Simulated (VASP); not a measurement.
Level of theory: PBE GGA, VASP's PBE PAW potentials (set 64) (plane waves; VASP 6.6.1).

Input for VASP

POSCAR:
```
Sr
1
   -0.0000000000     3.0097048105     3.0097048105
    3.0097048105     0.0000000000     3.0097048105
    3.0097048105     3.0097048105     0.0000000000
Sr
1
Direct
  0.0000000000   0.0000000000   0.0000000000
```

KPOINTS:
```
Automatic mesh
0
Gamma
7 7 7
0 0 0
```

**INCAR**
```
ALGO = Normal
EDIFF = 1E-6
EDIFFG = -0.01
ENCUT = 520
GGA = PE
IBRION = 2
ISIF = 3
ISMEAR = 0
LASPH = .TRUE.
LCHARG = .FALSE.
LMAXMIX = 4
LREAL = .FALSE.
LWAVE = .FALSE.
NELM = 100
NSW = 60
PREC = Accurate
SIGMA = 0.05
SYSTEM = Sr
```

POTCAR, in this order: Sr_sv (PBE.64 set). Program: vasp_std.

The resulting files:

OUTCAR:
```
 ion  position               nearest neighbor table
   1  0.000  0.000  0.000-
  LATTYP: Found a face centered cubic cell.
 ALAT       =     6.0194096210
 Subroutine PRICEL returns:
 Original cell was already a primitive cell.
 Subroutine GETGRP returns: Found 48 space group operations
The static configuration has the point symmetry O_h .
The dynamic configuration has the point symmetry O_h .
 Subroutine INISYM returns: Found 48 space group operations
 Subroutine IBZKPT returns following result:
 Found     20 irreducible k-points:

 Following reciprocal coordinates:
            Coordinates               Weight
  0.000000  0.000000  0.000000      1.000000
  0.142857  0.000000  0.000000      8.000000
  0.285714  0.000000  0.000000      8.000000
  0.428571  0.000000  0.000000      8.000000
  0.142857  0.142857  0.000000      6.000000
  0.285714  0.142857  0.000000     24.000000
  0.428571  0.142857  0.000000     24.000000
 -0.428571  0.142857  0.000000     24.000000
 -0.285714  0.142857  0.000000     24.000000
 -0.142857  0.142857  0.000000     12.000000
  0.285714  0.285714  0.000000      6.000000
  0.428571  0.285714  0.000000     24.000000
 -0.428571  0.285714  0.000000     24.000000
 -0.285714  0.285714  0.000000     12.000000
  0.428571  0.428571  0.000000      6.000000
 -0.428571  0.428571  0.000000     12.000000
  0.428571  0.285714  0.142857     24.000000
 -0.428571  0.285714  0.142857     48.000000
 -0.428571  0.428571  0.142857     24.000000
 -0.285714  0.428571  0.142857     24.000000
   k-points           NKPTS =     20   k-points in BZ     NKDIM =     20   number of bands    NBANDS=      9
   number of dos      NEDOS =    301   number of ions     NIONS =      1
   total plane-waves  NPLWV =  32768
   dimension x,y,z NGX =    32 NGY =   32 NGZ =   32
   dimension x,y,z NGXF=    64 NGYF=   64 NGZF=   64
   ions per type =               1
   PREC   = accura    normal or accurate (medium, high low for compatibility)
   ISTART =      0    job   : 0-new  1-cont  2-samecut
   ICHARG =      2    charge: 1-file 2-atom 10-const
   ISPIN  =      1    spin polarized calculation?
   LNONCOLLINEAR =      F non collinear calculations
   LSORBIT =      F    spin-orbit coupling
   INIWAV =      1    electr: 0-lowe 1-rand  2-diag
   ENCUT  =  520.0 eV  38.22 Ry    6.18 a.u.   7.91  7.91  7.91*2*pi/ulx,y,z
   NELM   =    100;   NELMIN=  2; NELMDL= -5     # of ELM steps
   EDIFF  = 0.1E-05   stopping-criterion for ELM
   LREAL  =      F    real-space projection
   NLSPLINE    = F    spline interpolate recip. space projectors
   LMAXMIX     =    4 max onsite mixed and CHGCAR
   VOSKOWN=      0    Vosko Wilk Nusair interpolation
   EDIFFG = -.1E-01   stopping-criterion for IOM
   NSW    =     60    number of steps for IOM
   NBLOCK =      1;   KBLOCK =     60    inner block; outer block
   IBRION =      2    ionic relax: 0-MD 1-quasi-New 2-CG
   NFREE  =      1    steps in history (QN), initial steepest desc. (CG)
   ISIF   =      3    stress and relaxation
   ISYM   =      2    0-nonsym 1-usesym 2-fastsym
   TEIN   =    0.0    initial temperature
   TEBEG  =    0.0;   TEEND  =   0.0 temperature during run
   SMASS  =  -3.00    Nose mass-parameter (am)
   PSTRESS=    0.0 pullay stress
   NELECT =      10.0000    total number of electrons
   EFERMI =   0.00;   METHOD = LEGACY
   ISMEAR =     0;   SIGMA  =   0.05  broadening in eV -4-tet -1-fermi 0-gaus
   IALGO  =     38    algorithm
   LDIAG  =      T    sub-space diagonalisation (order eigenvalues)
   IMIX   =      4    mixing-type and parameters
     AMIX     =   0.40;   BMIX     =  1.00
     AMIX_MAG =   1.60;   BMIX_MAG =  1.00
     AMIN     =   0.10
...
```

File OSZICAR:
```
       N       E                     dE             d eps       ncg     rms          rms(c)
DAV:   1     0.420515789487E+02    0.42052E+02   -0.47680E+03   360   0.956E+02
DAV:   2     0.590463137701E-01   -0.41993E+02   -0.41362E+02   405   0.170E+02
DAV:   3    -0.156835341534E+01   -0.16274E+01   -0.16148E+01   491   0.293E+01
DAV:   4    -0.163688100408E+01   -0.68528E-01   -0.68383E-01   568   0.559E+00
DAV:   5    -0.163739946968E+01   -0.51847E-03   -0.51807E-03   482   0.396E-01    0.111E+01
DAV:   6    -0.163811197612E+01   -0.71251E-03   -0.65058E-03   505   0.112E+00    0.630E+00
DAV:   7    -0.163849507348E+01   -0.38310E-03   -0.11268E-02   401   0.147E+00    0.289E-01
DAV:   8    -0.163848688777E+01    0.81857E-05   -0.18142E-03   570   0.266E-01    0.126E-01
DAV:   9    -0.163850247234E+01   -0.15585E-04   -0.20667E-05   451   0.511E-02    0.374E-02
DAV:  10    -0.163851786915E+01   -0.15397E-04   -0.12393E-05   472   0.370E-02    0.413E-02
DAV:  11    -0.163851711962E+01    0.74953E-06   -0.63581E-07   297   0.849E-03
   1 F= -.16385171E+01 E0= -.16365015E+01  d E =-.163852E+01
```

**OUTCAR**
```
------------------------ aborting loop because EDIFF is reached ----------------------------------------
  FORCE on cell =-STRESS in cart. coord.  units (eV):
  Direction    XX          YY          ZZ          XY          YZ          ZX
  --------------------------------------------------------------------------------------
  Total        0.0038135      0.0038135      0.0038135      0.0000000     -0.0000000      0.0000000
  in kB        0.1120545      0.1120545      0.1120545      0.0000000     -0.0000000      0.0000000
  external PRESSURE =       0.1120545 kB  Pullay stress =       0.0000000 kB
  volume of cell :       54.53
      direct lattice vectors                 reciprocal lattice vectors
     0.000000000  3.009704811  3.009704811    -0.166129249  0.166129249  0.166129249
     3.009704811  0.000000000  3.009704811     0.166129249 -0.166129249  0.166129249
     3.009704811  3.009704811  0.000000000     0.166129249  0.166129249 -0.166129249
 POSITION                                       TOTAL-FORCE (eV/Angst)
 -----------------------------------------------------------------------------------
      0.00000      0.00000      0.00000        -0.000000      0.000000     -0.000000
 -----------------------------------------------------------------------------------
    total drift:                                0.000000      0.000000      0.000000
  FREE ENERGIE OF THE ION-ELECTRON SYSTEM (eV)
  ---------------------------------------------------
  free  energy   TOTEN  =        -1.6385171196 eV

  energy  without entropy=       -1.6344858852  energy(sigma->0) =       -1.63650150

 reached required accuracy - stopping structural energy minimisation
```
(Selected blocks of OUTCAR.)

File OUTCAR:
```
 val. band max:        1.6415079848   @ k =  -0.2857   0.4286   0.1429

 cond. band min:       1.6964012156   @ k =  -0.4286   0.1429   0.0000


 Fermi energy:         1.6599982048

 k-point     1 :       0.0000    0.0000    0.0000
  band No.  band energies     occupation
      1     -34.9898      2.00000
      2     -16.8763      2.00000
      3     -16.8763      2.00000
      4     -16.8763      2.00000
      5      -2.0447      2.00000
      6       3.9659      0.00000
      7       3.9659      0.00000
      8       3.9659      0.00000
      9       5.4443      0.00000

 k-point     2 :       0.1429    0.0000    0.0000
  band No.  band energies     occupation
      1     -34.9871      2.00000
      2     -16.9151      2.00000
      3     -16.8815      2.00000
      4     -16.8815      2.00000
      5      -1.7184      2.00000
      6       3.5050      0.00000
      7       4.0968      0.00000
      8       4.0968      0.00000
      9       5.2880      0.00000

 k-point     3 :       0.2857    0.0000    0.0000
  band No.  band energies     occupation
      1     -34.9810      2.00000
      2     -17.0008      2.00000
      3     -16.8932      2.00000
      4     -16.8932      2.00000
      5      -0.8372      2.00000
      6       2.6672      0.00000
      7       4.0675      0.00000
      8       4.0675      0.00000
      9       5.5400      0.00000

 k-point     4 :       0.4286    0.0000    0.0000
  band No.  band energies     occupation
      1     -34.9761      2.00000
      2     -17.0680      2.00000
      3     -16.9025      2.00000
      4     -16.9025      2.00000
      5       0.2342      2.00000
      6       1.8846      0.00000
      7       3.8414      0.00000
      8       3.8414      0.00000
      9       6.3227      0.00000

 k-point     5 :       0.1429    0.1429    0.0000
  band No.  band energies     occupation
      1     -34.9862      2.00000
      2     -16.9140      2.00000
      3     -16.8901      2.00000
...
```

The crystal is Sr in the fcc structure, a metal. The small gap between the band edges in OUTCAR comes from the coarse 7×7×7 mesh and isn't a real band gap. It was relaxed first. The start is the result of an earlier pass.
